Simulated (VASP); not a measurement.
Level of theory: r2SCAN meta-GGA, VASP's PBE PAW potentials (set 64) (plane waves; VASP 6.6.1).

Input for VASP

**KPOINTS**
```
K-points
0
Gamma
  6 6 6
0 0 0
```

**INCAR**
```
METAGGA=R2SCAN
NSW=60
EDIFF=1E-6
NELM=100   ! most electronic steps
ALGO=Normal   ! blocked Davidson
LREAL=.False.   ! projection in real space or not
SYSTEM=Sn
ISMEAR=0   ! Gaussian
IBRION=2
PREC=Accurate
LMAXMIX=4   ! l cut-off of mixed one-centre charges
LCHARG=.False.
LASPH=.True.   ! aspherical one-centre terms
LMIXTAU=.True.
ISIF=3   ! ions, shape and volume
EDIFFG=-0.01
LWAVE=.False.
SIGMA=0.05
ENCUT=480   ! plane-wave cut-off (eV)
```

**POSCAR**
```
Sn
1
    0.0000000000     3.2445000000     3.2445000000
    3.2445000000     0.0000000000     3.2445000000
    3.2445000000     3.2445000000     0.0000000000
Sn
2
Direct
  0.5000000000   0.5000000000   0.5000000000
  0.7500000000   0.7500000000   0.7500000000
```

POTCAR, in this order: Sn_d (PBE.64 set). Program: vasp_std.

Energy and stress use the plane-wave basis of the starting cell. Unless said otherwise, spin-orbit coupling is left out, though it shifts the bands of the heavy elements here.

Problem. Predict the energy per atom (σ→0), volume per atom, band gap (on the k-mesh).

Solution. 
```json
{
 "energy per atom (σ→0)": "-24.731 eV/atom",
 "band gap (on the k-mesh)": "none (metal, semimetal or under 0.01 eV)",
 "volume_per_atom": "35.44 Å³/atom"
}
```

**OSZICAR**
```
...
DAV:   5    -0.494620421925E+02   -0.18177E-02   -0.10322E-03   576   0.319E-01    0.148E-02
DAV:   6    -0.494612762951E+02    0.76590E-03   -0.53274E-04   576   0.243E-01    0.162E-02
DAV:   7    -0.494618729103E+02   -0.59662E-03   -0.13327E-04   576   0.121E-01    0.634E-03
DAV:   8    -0.494620560307E+02   -0.18312E-03   -0.77858E-05   576   0.878E-02    0.153E-03
DAV:   9    -0.494620689941E+02   -0.12963E-04   -0.53532E-06   482   0.269E-02    0.328E-03
DAV:  10    -0.494620665628E+02    0.24313E-05   -0.69399E-07   380   0.112E-02    0.102E-03
DAV:  11    -0.494620673406E+02   -0.77779E-06   -0.63678E-07   420   0.656E-03
   3 F= -.49462067E+02 E0= -.49461779E+02  d E =-.132251E-01
```

The compound is Sn in the diamond structure, grey tin, stable below 13 °C. This run relaxes it. Symmetry was kept, so distortions that lower it aren't found.
